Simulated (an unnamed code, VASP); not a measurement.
## AlGaAs2: VASP beside the unnamed code

Wanted: the spread between two codes on one cell, functional and k mesh. The cell is generated by rule, not measured, and may not be a known phase. The cell is taken from a series of runs on this material, whose earlier steps may have relaxed, scaled, displaced or heated it; both programs get it as it stands.

Calculated with the unnamed code; plane waves, with VASP 6.6.1 beside it; PBEsol.

The structure was built from a prototype and need not be the compound's stable phase.

### Step 1. Starting point

It takes space group P-4m2 (No. 115, tetragonal). Conventional cell: a = 3.999 Å, b = 3.999 Å, c = 11.310 Å, α = 90.00°, β = 90.00°, γ = 90.00°. Nearest to Al lie 4 As at 2.45 Å. Nearest to As lie 4 Al at 2.45 Å. As has 2 Al at 2.45 Å and 2 Ga at 2.45 Å nearest. Nearest to As lie 4 Ga at 2.45 Å. Ga has 4 As at 2.45 Å nearest. Farther neighbours are not listed.

Structure file:

```xyz
8
Lattice="2.8275 2.8275 0.0000 -2.8275 2.8275 0.0000 0.0000 0.0000 11.3100" Properties=species:S:1:pos:R:3 pbc="T T T"
Al    0.0000    0.0000    0.0000
Al    0.0000    2.8275    2.8275
As    1.4138    1.4138    1.4138
As   -1.4138    1.4138    4.2412
As    1.4138    1.4138    7.0688
As   -1.4138    1.4138    9.8963
Ga    0.0000    0.0000    5.6550
Ga    0.0000    2.8275    8.4825
```

### Step 2. VASP: single point, PBEsol

With cell and atoms fixed, the geometry can't cause a difference; cores, projectors, grids and the points listed under the comparison can.

Lines of VASP's logs that name or quote its potential files are left out.

The input, INCAR:

```
SYSTEM = AlGaAs2
PREC = Accurate
ENCUT = 500
EDIFF = 1E-06
NELM = 120
ISMEAR = 0
SIGMA = 0.1
LREAL = .FALSE.
ALGO = Normal
GGA = PS
NBANDS = 34
LORBIT = 11
LWAVE = .FALSE.
LCHARG = .FALSE.
ISIF = 2
LASPH = .TRUE.
GGA_COMPAT = .FALSE.
EFERMI = MIDGAP
KPAR = 2
```

The input, POSCAR:

```
AlGaAs2
1.0
    2.8275000000      2.8275000000      0.0000000000
   -2.8275000000      2.8275000000      0.0000000000
    0.0000000000      0.0000000000     11.3100000000
Al As Ga
2 4 2
Direct
    0.0000000000      0.0000000000      0.0000000000
    0.5000000000      0.5000000000      0.2500000000
    0.5000000000      0.0000000000      0.1250000000
    0.0000000000      0.5000000000      0.3750000000
    0.5000000000      0.0000000000      0.6250000000
    0.0000000000      0.5000000000      0.8750000000
    0.0000000000      0.0000000000      0.5000000000
    0.5000000000      0.5000000000      0.7500000000
```

The input, KPOINTS:

```
Automatic mesh
0
Gamma
4 4 2
0 0 0
```

Potentials, in the order of the species: Al, As and Ga_d (PBE family, release 64).

Started as:

```sh
mpirun -np 2 vasp_std
```

Numbers of over 12 decimals in the logs are rounded to 6 here.

The log of the run:

```text
[banner, memory and clock lines left out]
running    2 mpi-ranks, on    1 nodes
 distrk:  each k-point on    1 cores,    2 groups
 distr:  one band on    1 cores,    1 groups

 POSCAR found type information on POSCAR AlAsGa
 POSCAR found :  3 types and       8 ions
|                                                                             |
|               ----> ADVICE to this user running VASP <----                  |
|                                                                             |
|     You enforced a specific xc type in the INCAR file but a different       |
|     [... a line on the potential file left out ...]
|     I HOPE YOU KNOW WHAT YOU ARE DOING!                                     |
|                                                                             |

 LDA part: xc-table for (Slater+PW92), standard interpolation
 POSCAR, INCAR and KPOINTS ok, starting setup
 FFT: planning ... GRIDC
 FFT: planning ... GRID_SOFT
 FFT: planning ... GRID
 WAVECAR not read
 entering main loop
       N       E                     dE             d eps       ncg     rms          rms(c)
DAV:   1     0.360167746699E+03    0.36017E+03   -0.21586E+04   824   0.167E+03
DAV:   2     0.153294958786E+02   -0.34484E+03   -0.33164E+03   904   0.415E+02
DAV:   3    -0.362575748667E+02   -0.51587E+02   -0.50329E+02   948   0.130E+02
DAV:   4    -0.389715552398E+02   -0.27140E+01   -0.26882E+01   994   0.301E+01
DAV:   5    -0.390581386758E+02   -0.86583E-01   -0.86332E-01  1128   0.520E+00    0.628E+00
DAV:   6    -0.382453118007E+02    0.81283E+00   -0.12368E+00  1168   0.121E+01    0.353E+00
DAV:   7    -0.380860776645E+02    0.15923E+00   -0.79472E-01   996   0.387E+00    0.110E+00
DAV:   8    -0.380805849607E+02    0.54927E-02   -0.10203E-01  1072   0.340E+00    0.231E-01
DAV:   9    -0.380804436372E+02    0.14132E-03   -0.99887E-03  1124   0.138E+00    0.782E-02
DAV:  10    -0.380805937121E+02   -0.15007E-03   -0.10994E-03  1002   0.268E-01    0.415E-02
DAV:  11    -0.380806978607E+02   -0.10415E-03   -0.17672E-04  1064   0.730E-02    0.130E-02
DAV:  12    -0.380806991534E+02   -0.12926E-05   -0.66355E-06   994   0.139E-02    0.673E-03
DAV:  13    -0.380807002524E+02   -0.10990E-05   -0.37511E-06   886   0.103E-02    0.197E-03
DAV:  14    -0.380807004552E+02   -0.20280E-06   -0.43715E-07   570   0.395E-03
   1 F= -.38080700E+02 E0= -.38080700E+02  d E =-.314703E-15
```

Hardware: 2 MPI ranks of Intel Xeon 6975P-C (Granite Rapids), shared host.

Parts of OUTCAR (step 2):

```text
ion  position               nearest neighbor table
   1  0.000  0.000  0.000-   3 2.45   6 2.45   6 2.45   3 2.45
   2  0.500  0.500  0.250-   3 2.45   4 2.45   3 2.45   4 2.45
   3  0.500  0.000  0.125-   1 2.45   2 2.45   2 2.45   1 2.45
   4  0.000  0.500  0.375-   2 2.45   7 2.45   7 2.45   2 2.45
   5  0.500  0.000  0.625-   7 2.45   8 2.45   8 2.45   7 2.45
   6  0.000  0.500  0.875-   1 2.45   8 2.45   1 2.45   8 2.45
   7  0.000  0.000  0.500-   4 2.45   5 2.45   4 2.45   5 2.45
   8  0.500  0.500  0.750-   5 2.45   6 2.45   5 2.45   6 2.45

  LATTYP: Found a simple tetragonal cell.
 ALAT       =     3.9986888476
 C/A-ratio  =     2.8284271247

 Subroutine GETGRP returns: Found  8 space group operations
 (whereof  4 operations were pure point group operations)

The static configuration has the point symmetry C_2v.
 The point group associated with its full space group is D_2d.

 Found     12 irreducible k-points:

   k-points           NKPTS =     12   k-points in BZ     NKDIM =     12   number of bands    NBANDS=     34

   dimension x,y,z NGX =    30 NGY =   30 NGZ =   84
   dimension x,y,z NGXF=    60 NGYF=   60 NGZF=  168

   ENCUT  =  500.0 eV  36.75 Ry    6.06 a.u.   7.29  7.29 20.62*2*pi/ulx,y,z

   NELECT =      52.0000    total number of electrons

 k-points in reciprocal lattice and weights: Automatic mesh
   0.00000000  0.00000000  0.00000000       0.031
   0.25000000  0.00000000  0.00000000       0.125
   0.50000000  0.00000000  0.00000000       0.062
   0.25000000  0.25000000  0.00000000       0.125
   0.50000000  0.25000000  0.00000000       0.125
   0.50000000  0.50000000  0.00000000       0.031
   0.00000000  0.00000000  0.50000000       0.031
   0.25000000  0.00000000  0.50000000       0.125
   0.50000000  0.00000000  0.50000000       0.062
   0.25000000  0.25000000  0.50000000       0.125
   0.50000000  0.25000000  0.50000000       0.125
   0.50000000  0.50000000  0.50000000       0.031

 average (electrostatic) potential at core
       1 -76.1398       2 -76.1398       3 -49.6284       4 -49.7616       5 -49.9195
       6 -49.7616       7 -66.0047       8 -66.0047

 E-fermi :   4.3939

 k-point     1 :       0.0000    0.0000    0.0000
  band No.  band energies     occupation
    ...
     22       2.3021      2.00000
     23       2.3021      2.00000
     24       3.8176      2.00000
     25       3.8419      2.00000
     26       3.8419      2.00000
     27       4.9460      0.00000
     28       5.1486      0.00000
     29       5.6416      0.00000
     30       6.0976      0.00000
     31       6.1278      0.00000
    ...

 k-point     2 :       0.2500    0.0000    0.0000
  band No.  band energies     occupation
    ...
     22       2.2844      2.00000
     23       2.5290      2.00000
     24       2.5507      2.00000
     25       2.6209      2.00000
     26       3.6208      2.00000
     27       5.7906      0.00000
     28       6.2091      0.00000
     29       6.4256      0.00000
     30       6.8749      0.00000
     31       7.8997      0.00000
    ...

 k-point     3 :       0.5000    0.0000    0.0000
  band No.  band energies     occupation
    ...
     22       2.7585      2.00000
     23       2.8363      2.00000
     24       2.8423      2.00000
     25       2.8531      2.00000
     26       2.8905      2.00000
     27       5.2657      0.00000
     28       5.2942      0.00000
     29       6.8858      0.00000
     30       6.8902      0.00000
     31       8.3765      0.00000
    ...

  Total        1.2761478      1.2761478      0.0766241     -0.0000000      0.0000000      0.0000000
  in kB       11.3061238     11.3061238      0.6788570     -0.0000000      0.0000000      0.0000000
  external PRESSURE =       7.7637015 kB  Pullay stress =       0.0000000 kB

  energy-cutoff  :      500.00
  volume of cell :      180.84
      direct lattice vectors                 reciprocal lattice vectors
     2.827500000  2.827500000  0.000000000     0.176834660  0.176834660  0.000000000
    -2.827500000  2.827500000  0.000000000    -0.176834660  0.176834660  0.000000000
     0.000000000  0.000000000 11.310000000     0.000000000  0.000000000  0.088417330

 POSITION                                       TOTAL-FORCE (eV/Angst)
 -----------------------------------------------------------------------------------
      0.00000      0.00000      0.00000        -0.000000      0.000000     -0.036311
      0.00000      2.82750      2.82750        -0.000000      0.000000      0.036311
      1.41375      1.41375      1.41375        -0.000000      0.000000      0.000000
     -1.41375      1.41375      4.24125        -0.000000      0.000000     -0.000751
      1.41375      1.41375      7.06875        -0.000000      0.000000      0.000000
     -1.41375      1.41375      9.89625        -0.000000      0.000000      0.000751
      0.00000      0.00000      5.65500         0.000000     -0.000000      0.042410
      0.00000      2.82750      8.48250        -0.000000      0.000000     -0.042410
 -----------------------------------------------------------------------------------
    total drift:                               -0.000000      0.000000      0.000000

  FREE ENERGIE OF THE ION-ELECTRON SYSTEM (eV)
  ---------------------------------------------------
  free  energy   TOTEN  =       -38.0807004552 eV

  energy  without entropy=      -38.0807004552  energy(sigma->0) =      -38.08070046

 total charge
# of ion       s       p       d       tot
------------------------------------------
    1        0.401   0.372   0.000   0.774
    2        0.401   0.372   0.000   0.774
    3        1.194   1.691   0.024   2.909
    4        1.199   1.647   0.028   2.874
    5        1.206   1.601   0.031   2.838
    6        1.199   1.647   0.028   2.874
    7        0.874   0.804   9.995  11.674
    8        0.874   0.804   9.995  11.674
--------------------------------------------------
tot          7.350   8.938  20.101  36.390

[... 3 further parts left out ...]
```

The run ends at a pressure of 0.78 GPa, with forces up to 0.042 eV/Å.

### Step 3. The unnamed code: single point, PBEsol

The unnamed code runs on its default PAW (the set named soft_2) files.

The same cell, functional, mesh and smearing now go to the unnamed code, which takes its cutoff from its data sets.

The input, input.yaml:

```yaml
crystal:
  lattice:
    - [2.8275, 2.8275, 0.0]
    - [-2.8275, 2.8275, 0.0]
    - [0.0, 0.0, 11.31]
  atoms:
    - { symbol: Al, position: [0.0, 0.0, 0.0] }
    - { symbol: Al, position: [0.5, 0.5, 0.25] }
    - { symbol: As, position: [0.5, 0.0, 0.125] }
    - { symbol: As, position: [1.0, 0.5, 0.375] }
    - { symbol: As, position: [0.5, 0.0, 0.625] }
    - { symbol: As, position: [1.0, 0.5, 0.875] }
    - { symbol: Ga, position: [0.0, 0.0, 0.5] }
    - { symbol: Ga, position: [0.5, 0.5, 0.75] }
kpoints:
  mp_grid: { grid: [4, 4, 2] }
hamiltonian:
  xc: pbesol
scf:
  occupations: { method: gaussian, width: 0.1 }
output:
  forces: true
  stress: true
  eigenvalues: true
```

Started as:

```sh
dft run input.yaml --threads 8 --pin off --max-ram 14336MiB --backend cpu --events-out ev --progress --plain --runs-dir out
```

The log of the run:

```text
Engine: dft, aarch64-unknown-linux-gnu
Pseudopotentials: kind: paw
Pseudopotential: Al, paw, valence charge 3, recommended cutoff 420 eV (normal), Al.paw
Pseudopotential: As, paw, valence charge 15, recommended cutoff 420 eV (normal), As.paw
Pseudopotential: Ga, paw, valence charge 13, recommended cutoff 420 eV (normal), Ga.paw
Functional definition: PBEsol
  exchange = pbesol_x
  correlation = pbesol_c
Crystal: 8 atoms, lattice volume = 180.841 Å³
Basis set: ecut = 420 eV, 3549 PW (Γ), exchange–correlation on 54×54×160 points (8 copies of the dense FFT grid, shifted against one another)
Bands: 56, of which v1, the nominal top of the filled ones, is band 46 counted from 1 (45 counted from 0)
Symmetry: 8 space group operations
Space group: P-4m2 (ITA 115), of the structure as read, at distance tolerance 5.7e-5 Å
k-points: 12 of 32
Non-local potential: Al, projectors of the file, l = 0: 2, l = 1: 2, l = 2: 1
Non-local potential: As, projectors of the file, l = 0: 2, l = 1: 2, l = 2: 3, l = 3: 1
Non-local potential: Ga, projectors of the file, l = 0: 2, l = 1: 2, l = 2: 3, l = 3: 1
PAW form: soft (Blöchl's): semilocal exchange-correlation on the pseudo side does not see the compensation charge
PAW frozen core: Al, regenerated for the run's functional, and the local potential with it (the file was generated under x = pbe(κ = 0.804, μ = 0.219515), c = pbe(β = 0.066725))
PAW frozen core: As, regenerated for the run's functional, and the local potential with it (the file was generated under x = pbe(κ = 0.804, μ = 0.219515), c = pbe(β = 0.066725))
PAW frozen core: Ga, regenerated for the run's functional, and the local potential with it (the file was generated under x = pbe(κ = 0.804, μ = 0.219515), c = pbe(β = 0.066725))
PAW one-centre angular grid: Al, 110 points (default); XC on 64 Gauss nodes
PAW one-centre angular grid: As, 590 points (default); XC on 64 Gauss nodes
PAW one-centre angular grid: Ga, 590 points (default); XC on 64 Gauss nodes
Initial density: superposition of atomic densities (neutral atoms: chi_scale 0, normalization atom), corrected by the library's trained network
Initial wavefunctions: pseudopotential atomic-orbital guess
Functional: x = pbesol(κ = 0.804, μ = 0.123457), c = pbesol(β = 0.046)
SCF iter   1: F=—  HF=-27790.382233 eV  |F-HF|=—  |Δ(HF+E_count)|=         —  Δρ=2.37e-3  dr2=1.84e-2  ethr=1.77e-3  ⟨swp⟩=6.4  Hψ=2551  notcnv=0
preconditioner: auto → Resta (q_TF=auto, 2.438 Å⁻¹)  ε∞=3.5  [insulator: Δε(μ)=1.089 eV  Ē_g=12.549 eV  σ=0.100 eV  W_gap=1.00  n_scr=48 (ndim 8)  ℏωp=19.9 eV  f_vac=0.037  D(μ)=0.00/eV (n_scr^D=0)  ε∞_Penn≈3.5]
SCF iter   2: F=—  HF=-27790.374461 eV  |F-HF|=—  |Δ(HF+E_count)|=   7.77e-3  Δρ=1.36e-3  dr2=5.02e-3  ethr=2.00e-5  ⟨swp⟩=2.3  Hψ=1336  notcnv=0  defer=1
SCF iter   3: F=—  HF=-27790.373905 eV  |F-HF|=—  |Δ(HF+E_count)|=   5.56e-4  Δρ=5.06e-4  dr2=9.17e-4  ethr=5.46e-6  ⟨swp⟩=2.0  Hψ=925  notcnv=0
automatic band count: iteration 3 solves 54 bands in place of 56: the levels show a gap, and the empty bands left out lie too high to hold charge; the band table lists the bands solved (type scf.n_extra_bands for more)
SCF iter   4: F=—  HF=-27790.373860 eV  |F-HF|=—  |Δ(HF+E_count)|=   4.47e-5  Δρ=2.07e-4  dr2=1.26e-4  ethr=9.97e-7  ⟨swp⟩=2.0  Hψ=925  notcnv=0
SCF iter   5: F=—  HF=-27790.373846 eV  |F-HF|=—  |Δ(HF+E_count)|=   1.38e-5  Δρ=1.01e-4  dr2=1.42e-5  ethr=1.37e-7  ⟨swp⟩=2.0  Hψ=926  notcnv=0
SCF iter   6: F=—  HF=-27790.373876 eV  |F-HF|=—  |Δ(HF+E_count)|=   3.02e-5  Δρ=2.57e-5  dr2=1.67e-6  ethr=1.54e-8  ⟨swp⟩=2.0  Hψ=927  notcnv=0
SCF iter   7: F=-27790.373876 eV  HF=-27790.373876 eV  |F-HF|=6.03e-8  |Δ(HF+E_count)|=   6.22e-8  Δρ=6.84e-6  dr2=9.52e-8  ethr=1.09e-10  ⟨swp⟩=6.8  Hψ=3147  notcnv=0
SCF 1 converged in 7 iterations: F = -27790.373876 eV  dr2 = 9.52e-8
  greatest PAW one-centre occupation: 0.999 electrons in one spin orbital (limit 2), on the As atom at site 4 (counted from 0), in its partial waves of l = 2
SCF converged after 7 iterations
Free energy (F): -27790.373876 eV
Harris-Foulkes:  -27790.373876 eV  (|F-HF|=6.03e-8)
Internal energy: -27790.373876 eV  (E = F + TS)
E sigma→0 (E₀):  -27790.373876 eV
Fermi energy:    7.752096 eV
--- Per-component energies (eV) ---
  E_band       = -1179.865885
  E_kinetic    = 693.080095
  E_local      = -13418.902006  (includes V_loc(G=0)·N_el)
  E_nonlocal   = -1799.270346
  E_hartree    = 6873.121732
  E_xc         = -530.522888
  E_vxc        = -491.677109  (∫ρ·V_xc dr)
  E_paw        = -11982.868590  (= ΣΔE_a)
  E_vpaw       = 90.640021  (= ΣTr[D̂ρ^β])
  E_aug_tail   = -0.000261  (compensation charges beyond the density's cutoff)
  E_ewald      = -7630.641560
  E_core_change = 5.629948  (= ΣΔE_core)
  E_smearing   = -0.000000  (= −TS)
  E_closure    = -0.000000  (closes the sum)
  Σ components = -27790.373876   (vs F -27790.373876, Δ=0.00e0)
--- Forces (eV/Å), atoms counted from 1 ---
  atom   1  Al    -0.00000000    -0.00000000    -0.03514758
  atom   2  Al    -0.00000000     0.00000000     0.03514758
  atom   3  As    -0.00000000     0.00000000     0.00000000
  atom   4  As    -0.00000000     0.00000000    -0.00946502
  atom   5  As     0.00000000     0.00000000     0.00000000
  atom   6  As    -0.00000000    -0.00000000     0.00946502
  atom   7  Ga     0.00000000    -0.00000000     0.04039840
  atom   8  Ga     0.00000000     0.00000000    -0.04039840
  max |Σ_I F_I| component: 4.16e-17 eV/Å
--- Stress (GPa, compression-positive) ---
        0.907100       0.000000      -0.000000
        0.000000       0.907100       0.000000
        0.000000       0.000000      -0.150892
  P = ⅓ Tr σ = 0.5544 GPa (5.544 kbar)
--- Band table (eV; the first three rows and the last of 12) ---
  k-point 0: bands = [... 42 lower, 5.6677, 7.1779, 7.2021, 7.2021, 8.2955, 8.5159, 9.0118, 9.4683, ... 4 higher]
  k-point 1: bands = [... 42 lower, 6.4746, 6.4746, 6.7437, 6.7437, 8.5694, 8.8953, 9.4206, 9.4729, ... 4 higher]
  k-point 2: bands = [... 42 lower, 5.8935, 5.9154, 5.9862, 6.9818, 9.1590, 9.5686, 9.7872, 10.2315, ... 4 higher]
  k-point 11: bands = [... 42 lower, 4.3323, 4.3598, 4.3730, 4.3904, 9.3212, 9.5665, 9.6543, 9.9033, ... 4 higher]
```

Elapsed: 1.6 s, on 8 threads of Arm Neoverse V2, shared host; peak memory 0.64 GiB.

The run ends at a pressure of 0.55 GPa, with forces up to 0.040 eV/Å.

### Step 4. Side by side

Known differences besides the potentials themselves: the data sets hold 92 valence electrons in the unnamed code (on its default PAW (the set named soft_2) files) and 52 in VASP; the cutoff is 420 eV in the unnamed code and 500 eV in VASP; the unnamed code makes its cores anew for this functional, VASP keeps those of its PBE data sets. Total energies have different zeros and are not compared.

Compared:

| quantity | unnamed code | VASP | difference |
| --- | --- | --- | --- |
| pressure (GPa) | 0.55 | 0.78 | -0.22 |
| gap on the k mesh (eV) | 1.093 | 1.104 | -0.011 |

The largest component of a force difference here is 9 meV/Å. A gap on the mesh is an upper bound, since the band edges may lie between its points.

### Step 5. Outcome

```yaml
difference_in_gap_on_the_k_mesh_single_point_pbesol: -0.011 eV
```

In words: The difference in gap on the k mesh is -0.011 eV (single point, PBEsol), within the 0.08 eV picked in this series as the mark of a large difference. The data sets hold unlike numbers of valence electrons (92 in the unnamed code and 52 in VASP), so part of the differences may come from the potentials. Such differences can come from data sets, numerical settings and the points named under the comparisons, not from the functional's error against experiment.

[Lines on the potential files, build, host, timing and source positions are cut from VASP's logs without a mark.]

[Logs are printed without paths, hosts, clocks, repeated set-up lines and the standing remarks that a program may print on its own settings, such as how far it seeks lower states.]

[Hosts, paths, dates, database ids (printed as entryN), source tags and the programs' standing remarks are cut or masked in the printed files.]

[VASP runs that did not converge can be left out without a line of their own.]
